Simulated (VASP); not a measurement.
# VWF4 (P2/c) in VASP: single point with PBEsol+U

Aim: the single point of VWF4 with PBEsol+U.

Everything below comes from runs of VASP 6.6.1. Logs are shortened: lines on timing, memory, paths and dates and some standing lists are left out, and cuts for length are marked.

**1. The structure**

It takes space group P2/c (No. 13, monoclinic). The conventional cell has a = 5.605 Å, b = 5.632 Å, c = 4.282 Å, α = 90.00°, β = 90.05°, γ = 90.00°. V (site symmetry 2) is surrounded by 6 F at 2.05 to 2.10 Å. W (site symmetry 2) has 6 F at 2.07 to 2.22 Å as nearest neighbours. F (site symmetry 1) is surrounded by 2 V at 2.05 to 2.10 Å and 1 W at 2.07 Å. Around F (site symmetry 1) lie 1 V at 2.09 Å and 2 W at 2.09 to 2.22 Å.

The cell was built by a generator and needn't be a form met in nature.

**2. Single point, PBEsol+U**

File INCAR:

```
ALGO = Normal
EDIFF = 1E-6
ENCUT = 520
GGA = PS
ISIF = 2
ISMEAR = -1
LASPH = T
LCHARG = F
LDAU = T
LDAUJ = 0 0 0
LDAUL = 2 -1 -1
LDAUPRINT = 1
LDAUTYPE = 2
LDAUU = 2.65 0 0
LMAXMIX = 4
LREAL = F
LWAVE = F
NBANDS = 67
NELM = 150
PREC = Accurate
SIGMA = 0.1
```

File KPOINTS:

```
k-points
0
Gamma
  4 3 4
```

File POSCAR:

```
VWF4
1.0
    5.6050787089      0.0000000000      0.0377443306
    0.0000000000      5.6316911940      0.0000000000
   -0.0253061483      0.0000000000      4.2816192219
V W F
2 2 8
Direct
    0.5000000000      0.6100794448      0.2500000000
    0.5000000000      0.3899205552      0.7500000000
    0.0000000000      0.1213222571      0.2500000000
    0.0000000000      0.8786777429      0.7500000000
    0.2405473427      0.3705772797      0.4126082232
    0.7594526573      0.3705772797      0.0873917768
    0.7594526573      0.6294227203      0.5873917768
    0.2405473427      0.6294227203      0.9126082232
    0.2812230237      0.8783556119      0.4284578950
    0.7187769763      0.8783556119      0.0715421050
    0.7187769763      0.1216443881      0.5715421050
    0.2812230237      0.1216443881      0.9284578950
```

Potentials or basis: VASP PAW PBE potentials, release 64 (V_sv, W_sv, F).

Command:

```sh
$ cat potpaw_PBE.64/V_sv/POTCAR potpaw_PBE.64/W_sv/POTCAR potpaw_PBE.64/F/POTCAR > POTCAR
$ mpirun -np 1 vasp_std > vasp.out
```

OUTCAR:

```text
EDIFF = 1E-6
   ENCUT = 520
   GGA = PS
   ISIF = 2
   ISMEAR = -1
   LASPH = T
   LREAL = F
   NELM = 150
   PREC = Accurate

 ion  position               nearest neighbor table
   1  0.500  0.610  0.250-   7 2.05   8 2.05   9 2.09  10 2.09   5 2.10   6 2.10   2 2.47   2 2.47

   2  0.500  0.390  0.750-   5 2.05   6 2.05  11 2.09  12 2.09   7 2.10   8 2.10   1 2.47   1 2.47

   3  0.000  0.121  0.250-   5 2.07   6 2.07  11 2.09  12 2.09   9 2.22  10 2.22   4 2.54   4 2.54

   4  0.000  0.879  0.750-   7 2.07   8 2.07   9 2.09  10 2.09  11 2.22  12 2.22   3 2.54   3 2.54

   5  0.241  0.371  0.413-   2 2.05   3 2.07   1 2.10
   6  0.759  0.371  0.087-   2 2.05   3 2.07   1 2.10
   7  0.759  0.629  0.587-   1 2.05   4 2.07   2 2.10
   8  0.241  0.629  0.913-   1 2.05   4 2.07   2 2.10
   9  0.281  0.878  0.428-   1 2.09   4 2.09   3 2.22
  10  0.719  0.878  0.072-   1 2.09   4 2.09   3 2.22
  11  0.719  0.122  0.572-   2 2.09   3 2.09   4 2.22
  12  0.281  0.122  0.928-   2 2.09   3 2.09   4 2.22

  LATTYP: Found a simple monoclinic cell.
 ALAT       =     4.2816940062
 B/A-ratio  =     1.3152951112
 C/A-ratio  =     1.3091093814
 COS(beta)  =    -0.0008235035

  Lattice vectors:

 A1 = (  -0.0253061483,   0.0000000000,   4.2816192219)
 A2 = (   0.0000000000,   5.6316911940,   0.0000000000)
 A3 = (  -5.6050787089,   0.0000000000,  -0.0377443306)

Analysis of symmetry for initial positions (statically):
=====================================================================
 Subroutine PRICEL returns:
 Original cell was already a primitive cell.

 Routine SETGRP: Setting up the symmetry group for a
 simple monoclinic supercell.

 Subroutine GETGRP returns: Found  4 space group operations
 (whereof  2 operations were pure point group operations)
 out of a pool of  4 trial point group operations.

The static configuration has the point symmetry S_2 .
 The point group associated with its full space group is C_2h.

Analysis of symmetry for dynamics (positions and initial velocities):
=====================================================================
 Subroutine PRICEL returns:
 Original cell was already a primitive cell.

 Routine SETGRP: Setting up the symmetry group for a
 simple monoclinic supercell.

 Subroutine GETGRP returns: Found  4 space group operations
 (whereof  2 operations were pure point group operations)
 out of a pool of  4 trial point group operations.

The dynamic configuration has the point symmetry S_2 .
 The point group associated with its full space group is C_2h.

 Subroutine INISYM returns: Found  4 space group operations
 (whereof  2 operations are pure point group operations),
 and found     1 'primitive' translations

----------------------------------------------------------------------------------------

                                     Primitive cell

  volume of cell :     135.1593

  direct lattice vectors                    reciprocal lattice vectors
     5.605078709  0.000000000  0.037744331     0.178402526  0.000000000  0.001054433
     0.000000000  5.631691194  0.000000000     0.000000000  0.177566554  0.000000000
    -0.025306148  0.000000000  4.281619222    -0.001572696  0.000000000  0.233547205

  length of vectors
[... 146 lines left out ...]
  0.1260  0.4340 -0.0000  0.0000  0.0000
 -0.0000 -0.0000  0.3753 -0.1084 -0.0400
 -0.0000  0.0000 -0.1084  0.2042 -0.1326
  0.0000  0.0000 -0.0400 -0.1326  0.4631

spin component  2

  0.1344  0.1260 -0.0000 -0.0000  0.0000
  0.1260  0.4340 -0.0000  0.0000  0.0000
 -0.0000 -0.0000  0.3753 -0.1084 -0.0400
 -0.0000  0.0000 -0.1084  0.2042 -0.1326
  0.0000  0.0000 -0.0400 -0.1326  0.4631

 occupancies and eigenvectors

  o =  0.0885  v = -0.9395  0.3426 -0.0000 -0.0000  0.0000  0.0000  0.0000  0.0000  0.0000  0.0000      0.0000  0.0000  0.0000  0.0000  0.0000  0.0000  0.0000  0.0000  0.0000  0.0000
  o =  0.0885  v =  0.0000  0.0000  0.0000  0.0000  0.0000 -0.9395  0.3426 -0.0000 -0.0000  0.0000      0.0000  0.0000  0.0000  0.0000  0.0000  0.0000  0.0000  0.0000  0.0000  0.0000
  o =  0.0999  v =  0.0000 -0.0000 -0.3866 -0.8517 -0.3536  0.0000  0.0000  0.0000  0.0000  0.0000      0.0000  0.0000  0.0000  0.0000  0.0000  0.0000  0.0000  0.0000  0.0000  0.0000
  o =  0.0999  v =  0.0000  0.0000  0.0000  0.0000  0.0000  0.0000 -0.0000 -0.3866 -0.8517 -0.3536      0.0000  0.0000  0.0000  0.0000  0.0000  0.0000  0.0000  0.0000  0.0000  0.0000
  o =  0.4234  v =  0.0000 -0.0000 -0.9210  0.3366  0.1963  0.0000  0.0000  0.0000  0.0000  0.0000      0.0000  0.0000  0.0000  0.0000  0.0000  0.0000  0.0000  0.0000  0.0000  0.0000
  o =  0.4234  v =  0.0000  0.0000  0.0000  0.0000  0.0000  0.0000 -0.0000 -0.9210  0.3366  0.1963      0.0000  0.0000  0.0000  0.0000  0.0000  0.0000  0.0000  0.0000  0.0000  0.0000
  o =  0.4799  v = -0.3426 -0.9395  0.0000  0.0000 -0.0000  0.0000  0.0000  0.0000  0.0000  0.0000      0.0000  0.0000  0.0000  0.0000  0.0000  0.0000  0.0000  0.0000  0.0000  0.0000
  o =  0.4799  v =  0.0000  0.0000  0.0000  0.0000  0.0000 -0.3426 -0.9395  0.0000  0.0000 -0.0000      0.0000  0.0000  0.0000  0.0000  0.0000  0.0000  0.0000  0.0000  0.0000  0.0000
  o =  0.5192  v =  0.0000  0.0000  0.0000  0.0000  0.0000  0.0000 -0.0000  0.0482 -0.4016  0.9146      0.0000  0.0000  0.0000  0.0000  0.0000  0.0000  0.0000  0.0000  0.0000  0.0000
  o =  0.5192  v =  0.0000 -0.0000  0.0482 -0.4016  0.9146  0.0000  0.0000  0.0000  0.0000  0.0000      0.0000  0.0000  0.0000  0.0000  0.0000  0.0000  0.0000  0.0000  0.0000  0.0000

atom =   2  type =  1  l = 2

 onsite density matrix

spin component  1

  0.1344  0.1260 -0.0000 -0.0000  0.0000
  0.1260  0.4340 -0.0000  0.0000  0.0000
 -0.0000 -0.0000  0.3753 -0.1084 -0.0400
 -0.0000  0.0000 -0.1084  0.2042 -0.1326
  0.0000  0.0000 -0.0400 -0.1326  0.4631

spin component  2

  0.1344  0.1260 -0.0000 -0.0000  0.0000
  0.1260  0.4340 -0.0000  0.0000  0.0000
 -0.0000 -0.0000  0.3753 -0.1084 -0.0400
 -0.0000  0.0000 -0.1084  0.2042 -0.1326
  0.0000  0.0000 -0.0400 -0.1326  0.4631

 occupancies and eigenvectors

  o =  0.0885  v = -0.9395  0.3426 -0.0000 -0.0000  0.0000  0.0000  0.0000  0.0000  0.0000  0.0000      0.0000  0.0000  0.0000  0.0000  0.0000  0.0000  0.0000  0.0000  0.0000  0.0000
  o =  0.0885  v =  0.0000  0.0000  0.0000  0.0000  0.0000 -0.9395  0.3426 -0.0000 -0.0000  0.0000      0.0000  0.0000  0.0000  0.0000  0.0000  0.0000  0.0000  0.0000  0.0000  0.0000
  o =  0.0999  v =  0.0000 -0.0000 -0.3866 -0.8517 -0.3536  0.0000  0.0000  0.0000  0.0000  0.0000      0.0000  0.0000  0.0000  0.0000  0.0000  0.0000  0.0000  0.0000  0.0000  0.0000
  o =  0.0999  v =  0.0000  0.0000  0.0000  0.0000  0.0000  0.0000 -0.0000 -0.3866 -0.8517 -0.3536      0.0000  0.0000  0.0000  0.0000  0.0000  0.0000  0.0000  0.0000  0.0000  0.0000
  o =  0.4234  v =  0.0000 -0.0000 -0.9210  0.3366  0.1963  0.0000  0.0000  0.0000  0.0000  0.0000      0.0000  0.0000  0.0000  0.0000  0.0000  0.0000  0.0000  0.0000  0.0000  0.0000
  o =  0.4234  v =  0.0000  0.0000  0.0000  0.0000  0.0000  0.0000 -0.0000 -0.9210  0.3366  0.1963      0.0000  0.0000  0.0000  0.0000  0.0000  0.0000  0.0000  0.0000  0.0000  0.0000
  o =  0.4799  v = -0.3426 -0.9395  0.0000  0.0000 -0.0000  0.0000  0.0000  0.0000  0.0000  0.0000      0.0000  0.0000  0.0000  0.0000  0.0000  0.0000  0.0000  0.0000  0.0000  0.0000
  o =  0.4799  v =  0.0000  0.0000  0.0000  0.0000  0.0000 -0.3426 -0.9395  0.0000  0.0000 -0.0000      0.0000  0.0000  0.0000  0.0000  0.0000  0.0000  0.0000  0.0000  0.0000  0.0000
  o =  0.5192  v =  0.0000  0.0000  0.0000  0.0000  0.0000  0.0000 -0.0000  0.0482 -0.4016  0.9146      0.0000  0.0000  0.0000  0.0000  0.0000  0.0000  0.0000  0.0000  0.0000  0.0000
  o =  0.5192  v =  0.0000 -0.0000  0.0482 -0.4016  0.9146  0.0000  0.0000  0.0000  0.0000  0.0000      0.0000  0.0000  0.0000  0.0000  0.0000  0.0000  0.0000  0.0000  0.0000  0.0000

 number of electron     110.0000012 magnetization

 Free energy of the ion-electron system (eV)
  ---------------------------------------------------
  ext. energy  EPLUGINS =         0.00000000
  ---------------------------------------------------
  free energy    TOTEN  =       -78.39116483 eV

  energy without entropy =      -78.25473817  energy(sigma->0) =      -78.32295150

 E-fermi :   7.4670     XC(G=0): -11.5528

 val. band max:        7.4141120637   @ k =   0.0000   0.3333   0.5000
 cond. band min:       7.5001253250   @ k =   0.5000   0.0000   0.2500
 fundamental gap:      0.0860132613
 Fermi energy:         7.4670066400

 k-point     1 :       0.0000    0.0000    0.0000
  band No.  band energies     occupation
      1     -68.2207      2.00000
      2     -68.0751      2.00000
      3     -57.4702      2.00000
      4     -57.3198      2.00000
      5     -33.0034      2.00000
      6     -32.9670      2.00000
[... 1389 lines left out ...]
     66      10.2091      0.00000
     67      10.3994      0.00000

------------------------ aborting loop because EDIFF is reached ----------------------------------------

  FORCE on cell =-STRESS in cart. coord.  units (eV):
  Direction    XX          YY          ZZ          XY          YZ          ZX
  --------------------------------------------------------------------------------------
  -------------------------------------------------------------------------------------
  Total        2.1805984      0.9339564      1.3472000      0.0000000      0.0000000      0.1638551
  in kB       25.8488006     11.0711141     15.9697005      0.0000000      0.0000000      1.9423377
  external PRESSURE =      17.6298717 kB  Pullay stress =       0.0000000 kB

 VOLUME and BASIS-vectors are now :
 -----------------------------------------------------------------------------
  energy-cutoff  :      520.00
  volume of cell :      135.16
      direct lattice vectors                 reciprocal lattice vectors
     5.605078709  0.000000000  0.037744331     0.178402526  0.000000000  0.001054433
     0.000000000  5.631691194  0.000000000     0.000000000  0.177566554  0.000000000
    -0.025306148  0.000000000  4.281619222    -0.001572696  0.000000000  0.233547205

 POSITION                                       TOTAL-FORCE (eV/Angst)
 -----------------------------------------------------------------------------------
      2.79621      3.43578      1.08928         0.000000      0.081227      0.000000
      2.78356      2.19591      3.23009         0.000000     -0.081227      0.000000
     -0.00633      0.68325      1.07040         0.000000     -0.086954      0.000000
     -0.01898      4.94844      3.21121         0.000000      0.086954      0.000000
      1.33785      2.08698      1.77571        -0.012273      0.058037      0.001106
      4.25458      2.08698      0.40284         0.012273      0.058037     -0.001106
      4.24193      3.54471      2.54365         0.012273     -0.058037     -0.001106
      1.32519      3.54471      3.91652        -0.012273     -0.058037      0.001106
      1.56543      4.94663      1.84511         0.144325     -0.016560     -0.040037
      4.02699      4.94663      0.33345        -0.144325     -0.016560      0.040037
      4.01434      0.68506      2.47426        -0.144325      0.016560      0.040037
      1.55278      0.68506      3.98592         0.144325      0.016560     -0.040037
 -----------------------------------------------------------------------------------
    total drift:                               -0.000000      0.000000     -0.000000

  FREE ENERGIE OF THE ION-ELECTRON SYSTEM (eV)
  ---------------------------------------------------
  free  energy   TOTEN  =       -78.3911648266 eV

  energy  without entropy=      -78.2547381746  energy(sigma->0) =      -78.32295150
```

Run time: 3.9 min. Hardware: 1 thread of Intel Xeon Platinum 8488C (Sapphire Rapids), shared host; peak memory 0.3 GiB.

What came out:

| Property | Result |
| --- | --- |
| Free energy | -78.3912 eV |
| Pressure | 1.8 GPa |
| Largest force | 0.151 eV/Å |
| Band gap on the k mesh | none (metal or under the smearing width) |

Forces on the atoms (eV/Å):
```
V    0.000  0.081  0.000
V    0.000 -0.081  0.000
W    0.000 -0.087  0.000
W    0.000  0.087  0.000
F   -0.012  0.058  0.001
F    0.012  0.058 -0.001
F    0.012 -0.058 -0.001
F   -0.012 -0.058  0.001
F    0.144 -0.017 -0.040
F   -0.144 -0.017  0.040
F   -0.144  0.017  0.040
F    0.144  0.017 -0.040
```

Eigenvalues of the final occupation matrices:
| site | spin | trace | eigenvalues |
| --- | --- | --- | --- |
| site 1 d | 1 | 1.61 | 0.09 0.10 0.42 0.48 0.52 |
| site 1 d | 2 | 1.61 | 0.09 0.10 0.42 0.48 0.52 |
| site 2 d | 1 | 1.61 | 0.09 0.10 0.42 0.48 0.52 |
| site 2 d | 2 | 1.61 | 0.09 0.10 0.42 0.48 0.52 |

Caveat: the k mesh is coarse (spacing up to 0.37 Å⁻¹), so the values aren't converged; the PAW data sets were made with another functional, which shifts forces and pressure a little; the run has no spin polarisation; U without spin polarisation on a metal has little footing. The run has no spin-orbit coupling, so splittings on W are missing.
